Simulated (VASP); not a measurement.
The input files of a VASP run:

INCAR:
```
SYSTEM = CsBr
PREC = Accurate
ENCUT = 400
EDIFF = 1E-6
NELM = 100
ALGO = Normal
LREAL = .FALSE.
LASPH = .TRUE.
ISMEAR = 0
SIGMA = 0.05
GGA = PE
LMAXMIX = 4
LWAVE = .FALSE.
LCHARG = .FALSE.
ISIF = 2
IBRION = 2
NSW = 2
EDIFFG = -0.01
```

File KPOINTS:
```
Automatic mesh
0
Gamma
5 5 5
0 0 0
```

File POSCAR:
```
CsBr
1
    4.2900000000     0.0000000000     0.0000000000
    0.0000000000     4.2900000000     0.0000000000
    0.0000000000     0.0000000000     4.2900000000
Cs Br
1 1
Direct
  0.0279720280   0.0116550117   0.0000000000
  0.5000000000   0.5000000000   0.5000000000
```

POTCAR, in this order: Cs_sv Br (PBE.64 set). Program: vasp_std.

Output of the run:

**standard output**
```
 POSCAR found type information on POSCAR CsBr
 POSCAR found :  2 types and       2 ions
 Reading from existing POTCAR
 Reading from existing POTCAR
 LDA part: xc-table for (Slater+PW92), standard interpolation
 POSCAR, INCAR and KPOINTS ok, starting setup
 WAVECAR not read
 entering main loop
       N       E                     dE             d eps       ncg     rms          rms(c)
DAV:   1     0.850745920587E+02    0.85075E+02   -0.56949E+03   936   0.912E+02
DAV:   2    -0.513650195179E+00   -0.85588E+02   -0.80624E+02  1408   0.169E+02
DAV:   3    -0.621150471486E+01   -0.56979E+01   -0.56816E+01  1196   0.502E+01
DAV:   4    -0.626156980090E+01   -0.50065E-01   -0.50050E-01  1100   0.567E+00
DAV:   5    -0.626201888784E+01   -0.44909E-03   -0.44902E-03  1196   0.515E-01    0.181E+00
DAV:   6    -0.603190974705E+01    0.23011E+00   -0.34716E-01  1040   0.308E+00    0.112E+00
DAV:   7    -0.599472227402E+01    0.37187E-01   -0.17796E-01  1204   0.222E+00    0.592E-01
DAV:   8    -0.599751680179E+01   -0.27945E-02   -0.11288E-02  1096   0.764E-01    0.910E-02
DAV:   9    -0.599786722264E+01   -0.35042E-03   -0.19116E-03  1140   0.277E-01    0.757E-02
DAV:  10    -0.599794064977E+01   -0.73427E-04   -0.13400E-04  1132   0.968E-02    0.128E-02
DAV:  11    -0.599794692139E+01   -0.62716E-05   -0.28483E-05  1104   0.353E-02    0.427E-03
DAV:  12    -0.599794685571E+01    0.65679E-07   -0.46879E-06  1160   0.144E-02
   1 F= -.59979469E+01 E0= -.59979469E+01  d E =-.599795E+01
 curvature:   0.00 expect dE= 0.000E+00 dE for cont linesearch  0.000E+00
 trial: gam= 0.00000 g(F)=  0.131E-02 g(S)=  0.000E+00 ort = 0.000E+00 (trialstep = 0.100E+01)
 search vector abs. value=  0.131E-02
 bond charge predicted
       N       E                     dE             d eps       ncg     rms          rms(c)
DAV:   1    -0.599897599092E+01   -0.10291E-02   -0.95751E-02   940   0.206E+00    0.730E-02
DAV:   2    -0.599921298347E+01   -0.23699E-03   -0.25471E-03  1136   0.355E-01    0.260E-02
DAV:   3    -0.599920579961E+01    0.71839E-05   -0.13780E-05  1132   0.333E-02    0.187E-02
DAV:   4    -0.599920168257E+01    0.41170E-05   -0.20846E-05  1124   0.325E-02    0.671E-03
DAV:   5    -0.599920199060E+01   -0.30803E-06   -0.30556E-06  1016   0.121E-02
   2 F= -.59992020E+01 E0= -.59992020E+01  d E =-.125513E-02
 ZBRENT: can't locate minimum, use default step
 trial-energy change:   -0.001255  1 .order   -0.001255   -0.001313   -0.001196
 step:   4.0000(harm= 11.2123)  dis= 0.02069  next Energy=    -6.005309 (dE=-0.736E-02)
```

File OUTCAR:
```
------------------------ aborting loop because EDIFF is reached ----------------------------------------
  FORCE on cell =-STRESS in cart. coord.  units (eV):
  Direction    XX          YY          ZZ          XY          YZ          ZX
  --------------------------------------------------------------------------------------
  Total        0.5285504      0.5407833      0.5433284      0.0234253      0.0000000      0.0000000
  in kB       10.7256877     10.9739244     11.0255708      0.4753604      0.0000000      0.0000000
  external PRESSURE =      10.9083943 kB  Pullay stress =       0.0000000 kB
  volume of cell :       78.95
      direct lattice vectors                 reciprocal lattice vectors
     4.290000000  0.000000000  0.000000000     0.233100233  0.000000000  0.000000000
     0.000000000  4.290000000  0.000000000     0.000000000  0.233100233  0.000000000
     0.000000000  0.000000000  4.290000000     0.000000000  0.000000000  0.233100233
 POSITION                                       TOTAL-FORCE (eV/Angst)
 -----------------------------------------------------------------------------------
      0.11483      0.04778      0.00000        -0.097767     -0.041621      0.000000
      2.15017      2.14722      2.14500         0.097767      0.041621      0.000000
 -----------------------------------------------------------------------------------
    total drift:                               -0.000392      0.000012      0.000000
  FREE ENERGIE OF THE ION-ELECTRON SYSTEM (eV)
  ---------------------------------------------------
  free  energy   TOTEN  =        -5.9992019906 eV

  energy  without entropy=       -5.9992019906  energy(sigma->0) =       -5.99920199
```
(Selected blocks of OUTCAR.)

### Question
Read input and log: which fault does this run have?
A) LSORBIT needs the non-collinear program vasp_ncl
B) selective dynamics freezes every atom
C) NSW is too small for the relaxation to finish
D) the mesh has unequal divisions along equivalent axes and breaks the lattice's symmetry

### Answer
C, NSW is too small for the relaxation to finish. Convergence was not reached. Against the sound run, the energy per atom (σ→0) rises by 0.003 eV/atom; the pressure goes up by 0.06 GPa; the largest force increases by 0.105 eV/Å; the band gap hardly moves.

To mend it, set NSW = 40.

The mended run (PBE GGA, plane waves, VASP's PBE PAW potentials (set 64)) converges, and its OSZICAR ends with
```
   5 F= -.60054836E+01 E0= -.60054836E+01  d E =-.753678E-02
```

The compound is CsBr in the CsCl type structure. In the starting cell atoms are displaced from their ideal sites.
